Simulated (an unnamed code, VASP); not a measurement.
**Cross-check of CaSe (CaSe, rock salt type, a = 5.87 A) between VASP and the unnamed code**

One calculation is typed for both programs; each brings its own data sets. How far apart do they land? The cell is generated by rule, not measured, and may not be a known phase. The cell is taken from a series of runs on this material, whose earlier steps may have relaxed, scaled, displaced or heated it; both programs get it as it stands.

Main program and level: unnamed code; plane waves, with VASP 6.6.1 beside it; LDA.

The structure was built from a prototype and need not be the compound's stable phase.

## (1) The structure

The structure is cubic, space group Fm-3m (No. 225). Conventional cell: a = 5.870 Å, b = 5.870 Å, c = 5.870 Å, α = 90.00°, β = 90.00°, γ = 90.00°. Nearest to Ca lie 6 Se at 2.94 Å. Nearest to Se lie 6 Ca at 2.94 Å. Farther neighbours and most contacts between anions are not listed.

## (2) the unnamed code: single point, LDA

The unnamed code runs on its default PAW (the set named soft_2) files.

With cell and atoms fixed, the geometry can't cause a difference; cores, projectors, grids and the points listed under the comparison can.

The input, input.yaml:

```yaml
crystal:
  lattice:
    - [4.1507168056, 0.0, 0.0]
    - [0.0, 4.1507168056, 0.0]
    - [0.0, 0.0, 5.87]
  atoms:
    - { symbol: Ca, position: [0.0, 0.0, 0.0] }
    - { symbol: Se, position: [0.5, 0.5, 0.0] }
    - { symbol: Ca, position: [0.5, 0.5, 0.5] }
    - { symbol: Se, position: [0.0, 0.0, 0.5] }
kpoints:
  mp_grid: { grid: [6, 6, 6] }
hamiltonian:
  xc: lda
scf:
  occupations: { method: fixed }
  convergence: { dr2_threshold: 1.0e-09 }
output:
  transmission:
    leads: [[0, 0]]
    kpoints: [[0, 0], [0.5, 0], [0.5, 0.5], [0.25, 0]]
    e_range: [-1.92, 7.44]
    de: 0.24
```

On the command line:

```console
$ dft run input.yaml --threads 2 --pin off --max-ram 4096MiB --backend cpu --events-out ev --progress --plain --runs-dir out
```

Numbers of over 12 decimals in the logs are rounded to 6 here.

Log:

```text
Engine: dft, x86_64-unknown-linux-gnu
Pseudopotentials: kind: paw
Pseudopotential: Ca, paw, valence charge 10, recommended cutoff 420 eV (normal), Ca.paw
Pseudopotential: Se, paw, valence charge 16, recommended cutoff 420 eV (normal), Se.paw
Functional definition: SPW92
  exchange = slater_x
  correlation = pw_c
Crystal: 4 atoms, lattice volume = 101.131 Å³
Basis set: ecut = 420 eV, 1947 PW (Γ)
Bands: 32, of which v1, the nominal top of the filled ones, is band 26 counted from 1 (25 counted from 0)
Symmetry: 32 space group operations
Space group: Fm-3m (ITA 225), of the structure as read, at distance tolerance 4.7e-5 Å
k-points: 40 of 216
Non-local potential: Ca, projectors of the file, l = 0: 3, l = 1: 2, l = 2: 2
Non-local potential: Se, projectors of the file, l = 0: 2, l = 1: 2, l = 2: 3, l = 3: 1
PAW form: soft (Blöchl's): semilocal exchange-correlation on the pseudo side does not see the compensation charge
PAW frozen core: Ca, regenerated for the run's functional, and the local potential with it (the file was generated under x = pbe(κ = 0.804, μ = 0.219515), c = pbe(β = 0.066725))
PAW frozen core: Se, regenerated for the run's functional, and the local potential with it (the file was generated under x = pbe(κ = 0.804, μ = 0.219515), c = pbe(β = 0.066725))
PAW one-centre angular grid: Ca, 110 points (default); XC on 64 Gauss nodes
PAW one-centre angular grid: Se, 590 points (default); XC on 64 Gauss nodes
Initial density: superposition of atomic densities (neutral atoms: chi_scale 0, normalization atom), corrected by the library's trained network
Initial wavefunctions: pseudopotential atomic-orbital guess
Functional: x = slater, c = lda
SCF iter   1: F=—  HF=-14320.158511 eV  |F-HF|=—  |Δ(HF+E_count)|=         —  Δρ=4.76e-3  dr2=1.20e-2  ethr=1.77e-3  ⟨swp⟩=4.5  Hψ=4947  notcnv=0  defer=135
preconditioner: auto → Resta (q_TF=auto, 2.442 Å⁻¹)  ε∞=3.9  [insulator: Δε(μ)=1.809 eV  Ē_g=8.620 eV  n_scr=28 (ndim 8)  ℏωp=14.8 eV  f_vac=0.000  ε∞_Penn≈3.9]
SCF iter   2: F=—  HF=-14320.155765 eV  |F-HF|=—  |Δ(HF+E_count)|=   2.75e-3  Δρ=2.68e-3  dr2=4.10e-3  ethr=2.30e-5  ⟨swp⟩=2.5  Hψ=2028  notcnv=0  defer=160
SCF iter   3: F=—  HF=-14320.155266 eV  |F-HF|=—  |Δ(HF+E_count)|=   4.99e-4  Δρ=4.02e-4  dr2=1.00e-4  ethr=7.89e-6  ⟨swp⟩=2.4  Hψ=1596  notcnv=0  defer=158
SCF iter   4: F=—  HF=-14320.155275 eV  |F-HF|=—  |Δ(HF+E_count)|=   8.79e-6  Δρ=7.06e-5  dr2=4.52e-6  ethr=1.93e-7  ⟨swp⟩=2.4  Hψ=2204  notcnv=0  defer=130
SCF iter   5: F=—  HF=-14320.155272 eV  |F-HF|=—  |Δ(HF+E_count)|=   2.82e-6  Δρ=3.71e-5  dr2=7.89e-7  ethr=8.70e-9  ⟨swp⟩=2.0  Hψ=2260  notcnv=0  defer=86
SCF iter   6: F=—  HF=-14320.155272 eV  |F-HF|=—  |Δ(HF+E_count)|=   3.57e-7  Δρ=7.42e-6  dr2=4.19e-8  ethr=1.52e-9  ⟨swp⟩=2.0  Hψ=2247  notcnv=0  defer=85
SCF iter   7: F=—  HF=-14320.155272 eV  |F-HF|=—  |Δ(HF+E_count)|=   2.80e-8  Δρ=1.10e-6  dr2=1.46e-9  ethr=8.06e-11  ⟨swp⟩=2.0  Hψ=1317  notcnv=0  defer=85
SCF iter   8: F=-14320.155272 eV  HF=-14320.155272 eV  |F-HF|=1.46e-11  |Δ(HF+E_count)|=  7.37e-10  Δρ=1.29e-7  dr2=2.94e-11  ethr=1.92e-12  ⟨swp⟩=8.8  Hψ=5102  notcnv=0
SCF 1 converged in 8 iterations: F = -14320.155272 eV  dr2 = 2.94e-11
  greatest PAW one-centre occupation: 1.000 electrons in one spin orbital (limit 2), on the Se atom at site 3 (counted from 0), in its partial waves of l = 2
transmission: 12 of 48 steps passed
transmission: 24 of 48 steps passed
transmission: 36 of 48 steps passed
transmission: 48 of 48 steps passed
SCF converged after 8 iterations
Free energy (F): -14320.155272 eV
Harris-Foulkes:  -14320.155272 eV  (|F-HF|=1.46e-11)
Internal energy: -14320.155272 eV  (E = F + TS)
E sigma→0 (E₀):  -14320.155272 eV
Fermi energy:    7.077579 eV
--- Per-component energies (eV) ---
  E_band       = -1023.940966
  E_kinetic    = 797.749947
  E_local      = -6370.286528  (includes V_loc(G=0)·N_el)
  E_nonlocal   = -1046.532997
  E_hartree    = 2919.581991
  E_xc         = -481.125300
  E_vxc        = -541.586813  (∫ρ·V_xc dr)
  E_paw        = -5285.151441  (= ΣΔE_a)
  E_vpaw       = 297.552782  (= ΣTr[D̂ρ^β])
  E_aug_tail   = -0.001237  (compensation charges beyond the density's cutoff)
  E_ewald      = -4859.390765
  E_core_change = 5.001056  (= ΣΔE_core)
  E_smearing   = -0.000000  (= −TS)
  E_closure    = -0.000000  (closes the sum)
  Σ components = -14320.155272   (vs F -14320.155272, Δ=0.00e0)
--- Band table (eV; the first three rows and the last of 40) ---
  k-point 0: bands = [... 22 lower, 6.1146, 7.0775, 7.0776, 7.0776, 8.9007, 10.2887, 10.6246, 10.6246, ... 2 higher]
  k-point 1: bands = [... 22 lower, 6.1474, 6.5041, 6.9553, 6.9553, 8.9857, 10.4585, 10.6564, 10.8966, ... 2 higher]
  k-point 2: bands = [... 22 lower, 6.2517, 6.2517, 6.6929, 6.6929, 9.2325, 10.0619, 11.0450, 11.4350, ... 2 higher]
  k-point 39: bands = [... 22 lower, 5.0201, 5.0201, 5.3203, 5.3203, 11.3575, 11.3575, 11.3575, 11.3575, ... 2 higher]
--- Transmission ---
  basis      : 145 plane waves across, 12 finite elements along
  points     : 4, as listed
  energies   : 40 from -1.920000 to 7.440000 eV about the Fermi level, 0.240000 eV apart; the leads are filled to 0.911535 eV, and channels, transmission and decay are at 0.960000 eV
  crystal 0  : Ca2Se2, at the sites [0, 0], period 5.8700 Å: whole cells are its period
    offset         : up to 0.0000 Å between an atom of the period and one for which it stands
    channels       : 0.000000e0 a spin
    conductance    : none, the energies end too early or step too widely for 300 K: set another output.transmission.e_range or a lower de, or, where they end at an eighth of basis.ecutwfc, a higher one
    slowest decay  : 0.1648 /Å at (0.0000, 0.0000)
```

Wall time 11 s (2 threads of AMD EPYC 9R45 (Zen 5), shared host); peak memory 0.53 GiB.

## (3) VASP: single point, LDA

The same cell, functional (in two slightly different forms) and mesh now go to VASP, with its own data sets.

Lines of VASP's logs that name or quote its potential files are left out.

The input, INCAR:

```
SYSTEM = CaSe
PREC     = Accurate       ! precision mode
ENCUT    = 520            ! plane-wave cutoff, eV
EDIFF    = 1E-7           ! SCF threshold, eV
ISMEAR   = 0              ! smearing method
SIGMA    = 0.01           ! smearing width, eV
LREAL    = .False.        ! projectors in reciprocal space
LASPH    = .True.         ! aspherical terms in the spheres
NELM     = 60             ! most SCF steps
ALGO     = Normal         ! electronic algorithm
ISIF     = 2              ! what is computed and relaxed
LWAVE    = .False.        ! write WAVECAR
LCHARG   = .True.         ! write CHGCAR
LELF     = .True.         ! ELF
LVHAR    = .True.       
NBANDS   = 24             ! bands
```

The input, POSCAR:

```
CaSe
1.0
    4.1507168056      0.0000000000      0.0000000000
    0.0000000000      4.1507168056      0.0000000000
    0.0000000000      0.0000000000      5.8700000000
Ca Se
2 2
Direct
    0.0000000000      0.0000000000      0.0000000000
    0.5000000000      0.5000000000      0.5000000000
    0.5000000000      0.5000000000      0.0000000000
    0.0000000000      0.0000000000      0.5000000000
```

The input, KPOINTS:

```
Automatic mesh
0
Gamma
  6 6 6
  0 0 0
```

The projector-augmented-wave data sets are Ca_sv and Se (LDA family, release 64).

On the command line:

```console
$ mpirun -np 1 vasp_std > vasp.out
```

Log:

```text
[banner, memory and clock lines left out]
POSCAR found type information on POSCAR CaSe
 POSCAR found :  2 types and       4 ions
 LDA part: xc-table for (Slater(with rela. corr.)+CA(PZ))
 , standard interpolation
 POSCAR, INCAR and KPOINTS ok, starting setup
 FFT: planning ... GRIDC
 FFT: planning ... GRID_SOFT
 FFT: planning ... GRID
 WAVECAR not read
 entering main loop
N       E                     dE             d eps       ncg     rms          rms(c)
DAV:   1     0.260073890361E+03    0.26007E+03   -0.14866E+04  1920   0.123E+03
DAV:   2    -0.366735466272E+01   -0.26374E+03   -0.25267E+03  2200   0.325E+02
DAV:   3    -0.207313729824E+02   -0.17064E+02   -0.16908E+02  3160   0.716E+01
DAV:   4    -0.215187372887E+02   -0.78736E+00   -0.78535E+00  2968   0.128E+01
DAV:   5    -0.215361747028E+02   -0.17437E-01   -0.17436E-01  2672   0.155E+00    0.623E+00
DAV:   6    -0.212053089926E+02    0.33087E+00   -0.59517E-01  2512   0.294E+00    0.371E+00
DAV:   7    -0.211499536996E+02    0.55355E-01   -0.25262E-01  2696   0.246E+00    0.961E-01
DAV:   8    -0.211462952844E+02    0.36584E-02   -0.28827E-02  2808   0.930E-01    0.105E-01
DAV:   9    -0.211462005255E+02    0.94759E-04   -0.13494E-03  2544   0.236E-01    0.690E-02
DAV:  10    -0.211462647364E+02   -0.64211E-04   -0.25499E-04  3528   0.872E-02    0.193E-02
DAV:  11    -0.211462614332E+02    0.33032E-05   -0.48641E-05  2496   0.539E-02    0.548E-03
DAV:  12    -0.211462611100E+02    0.32322E-06   -0.44633E-06  2920   0.961E-03    0.350E-03
DAV:  13    -0.211462611170E+02   -0.69458E-08   -0.20355E-07  2040   0.321E-03
   1 F= -.21146261E+02 E0= -.21146261E+02  d E =-.106139E-17
```

OUTCAR, selected parts (step 3):

```text
 ion  position               nearest neighbor table
   1  0.000  0.000  0.000-   4 2.94   4 2.94   3 2.94   3 2.94   3 2.94   3 2.94
   2  0.500  0.500  0.500-   3 2.94   3 2.94   4 2.94   4 2.94   4 2.94   4 2.94
   3  0.500  0.500  0.000-   2 2.94   2 2.94   1 2.94   1 2.94   1 2.94   1 2.94
   4  0.000  0.000  0.500-   1 2.94   1 2.94   2 2.94   2 2.94   2 2.94   2 2.94

   2 primitive cells build up your supercell.

   2 primitive cells build up your supercell.

----------------------------------------------------------------------------------------

  volume of cell :      50.5655

  direct lattice vectors                    reciprocal lattice vectors
    -2.075358403 -2.075358403 -2.935000000    -0.240922242  0.000000000 -0.170357751
     2.075358403 -2.075358403 -2.935000000     0.240922242  0.000000000 -0.170357751
     0.000000000 -4.150716806 -0.000000000    -0.000000000 -0.240922242  0.170357751

 Following reciprocal coordinates:
            Coordinates               Weight
  0.000000  0.000000  0.000000      1.000000
  0.166667  0.000000  0.000000      4.000000
  0.333333  0.000000  0.000000      4.000000
  0.500000  0.000000  0.000000      2.000000
  0.166667  0.166667  0.000000      4.000000
  0.333333  0.166667  0.000000      8.000000
  0.500000  0.166667  0.000000      4.000000
  0.333333  0.333333  0.000000      4.000000
  0.500000  0.333333  0.000000      4.000000
  0.500000  0.500000  0.000000      1.000000
  0.000000  0.000000  0.166667      2.000000
  0.166667  0.000000  0.166667      8.000000
[...]
10      -8.6865      2.00000
     11      -0.1225      2.00000
     12       0.0677      2.00000
     13       0.6206      2.00000
     14       1.1063      2.00000
     15       1.4705      2.00000
     16       1.6886      2.00000
     17       5.5916      0.00000
     18       6.8270      0.00000
     19       6.8991      0.00000
     20       7.2613      0.00000
     21       7.3973      0.00000
     22       7.9715      0.00000
     23       7.9876      0.00000
     24       8.1760      0.00000

 k-point    17 :       0.5000    0.1667    0.1667
  band No.  band energies     occupation
      1     -36.6876      2.00000
      2     -36.6876      2.00000
      3     -18.0940      2.00000
      4     -18.0940      2.00000
      5     -18.0266      2.00000
      6     -18.0266      2.00000
      7     -18.0119      2.00000
      8     -18.0119      2.00000
      9      -8.7435      2.00000
     10      -8.7435      2.00000
     11      -0.3036      2.00000
     12      -0.3036      2.00000
     13       0.9745      2.00000
     14       0.9745      2.00000
     15       1.3363      2.00000
     16       1.3363      2.00000
     17       6.0089      0.00000
     18       6.0089      0.00000
     19       7.8153      0.00000
     20       7.8153      0.00000
     21       7.9996      0.00000
     22       7.9996      0.00000
     23       8.2598      0.00000
     24       8.2599      0.00000

 k-point    18 :       0.3333    0.3333    0.1667
  band No.  band energies     occupation
      1     -36.6881      2.00000
      2     -36.6857      2.00000
      3     -18.0762      2.00000
      4     -18.0712      2.00000
      5     -18.0614      2.00000
      6     -18.0247      2.00000
      7     -18.0238      2.00000
      8     -18.0180      2.00000
      9      -8.8494      2.00000
     10      -8.7089      2.00000
     11      -0.0750      2.00000
     12       0.2057      2.00000
     13       0.3956      2.00000
     14       1.2264      2.00000
     15       1.4763      2.00000
     16       1.5109      2.00000
     17       5.0333      0.00000
     18       5.7938      0.00000
     19       7.3353      0.00000
     20       7.7418      0.00000
     21       7.7946      0.00000
     22       7.9932      0.00000
     23       8.2309      0.00000
     24       8.3026      0.00000

 k-point    19 :       0.5000    0.3333    0.1667
  band No.  band energies     occupation
      1     -36.6862      2.00000
      2     -36.6862      2.00000
      3     -18.0840      2.00000
      4     -18.0840      2.00000
      5     -18.0390      2.00000
      6     -18.0390      2.00000
      7     -18.0234      2.00000
      8     -18.0234      2.00000
      9      -8.7644      2.00000
     10      -8.7644      2.00000
     11      -0.0682      2.00000
     12      -0.0682      2.00000
     13       0.9780      2.00000
     14       0.9780      2.00000
     15       1.4640      2.00000
     16       1.4640      2.00000
     17       5.0819      0.00000
     18       5.0819      0.00000
     19       7.8626      0.00000
     20       7.8626      0.00000
     21       8.2062      0.00000
     22       8.2127      0.00000
     23       8.3218      0.00000
     24       8.3309      0.00000

 [... further k-points ...]

------------------------ aborting loop because EDIFF is reached ----------------------------------------

  FORCE on cell =-STRESS in cart. coord.  units (eV):
  Direction    XX          YY          ZZ          XY          YZ          ZX
  --------------------------------------------------------------------------------------
  augment    41.87959    41.87959    41.88112    -0.00000    -0.00000    -0.00000
  -------------------------------------------------------------------------------------
  Total       -1.1907507     -1.1907507     -1.1988960      0.0000000      0.0000000     -0.0000000
  in kB      -18.8645797    -18.8645797    -18.9936222      0.0000000      0.0000000     -0.0000000
  external PRESSURE =     -18.9075939 kB  Pullay stress =       0.0000000 kB

 VOLUME and BASIS-vectors are now :
 -----------------------------------------------------------------------------
  energy-cutoff  :      520.00
  volume of cell :      101.13
      direct lattice vectors                 reciprocal lattice vectors
     4.150716806  0.000000000  0.000000000     0.240922242  0.000000000  0.000000000
     0.000000000  4.150716806  0.000000000     0.000000000  0.240922242  0.000000000
     0.000000000  0.000000000  5.870000000     0.000000000  0.000000000  0.170357751

 POSITION                                       TOTAL-FORCE (eV/Angst)
 -----------------------------------------------------------------------------------
      0.00000      0.00000      0.00000        -0.000000      0.000000      0.000000
      2.07536      2.07536      2.93500         0.000000     -0.000000      0.000000
      2.07536      2.07536      0.00000        -0.000000      0.000000     -0.000000
      0.00000      0.00000      2.93500        -0.000000      0.000000      0.000000
 -----------------------------------------------------------------------------------
    total drift:                                0.000000     -0.000000     -0.000000

  FREE ENERGIE OF THE ION-ELECTRON SYSTEM (eV)
  ---------------------------------------------------
  free  energy   TOTEN  =       -21.1462611170 eV

  energy  without entropy=      -21.1462611170  energy(sigma->0) =      -21.14626112

[... 5 further parts left out ...]
```

The run ends at a pressure of -1.89 GPa.

## (4) Side by side

Known differences besides the potentials themselves: the two LDA forms differ slightly; fixed occupations in the unnamed code, narrow Gaussian smearing in VASP; the data sets hold 52 valence electrons in the unnamed code (on its default PAW (the set named soft_2) files) and 32 in VASP; the cutoff is 420 eV in the unnamed code and 520 eV in VASP; VASP's log shows a relativistic correction to its local exchange, the unnamed code's none. Total energies have different zeros and are not compared.

Compared:

```
              quantity  unnamed  VASP  difference
gap on the k mesh (eV)   1.823  1.806      +0.017
```

A gap on the mesh is an upper bound, since the band edges may lie between its points.

## (5) Summary of results

```yaml
difference_in_gap_on_the_k_mesh_single_point_lda: 0.017 eV
```

**Reading.** The difference in gap on the k mesh is 0.017 eV (single point, LDA), within the 0.08 eV picked in this series as the mark of a large difference. The data sets hold unlike numbers of valence electrons (52 in the unnamed code and 32 in VASP), so part of the differences may come from the potentials. How closely two codes agree says nothing of how well the functional describes the real material.

[Lines on the potential files, build, host, timing and source positions are cut from VASP's logs without a mark.]

[Logs are printed without paths, hosts, clocks, repeated set-up lines and the standing remarks that a program may print on its own settings, such as how far it seeks lower states.]

[Hosts, paths, dates, database ids (printed as entryN), source tags and the programs' standing remarks are cut or masked in the printed files.]

[VASP runs that did not converge can be left out without a line of their own.]
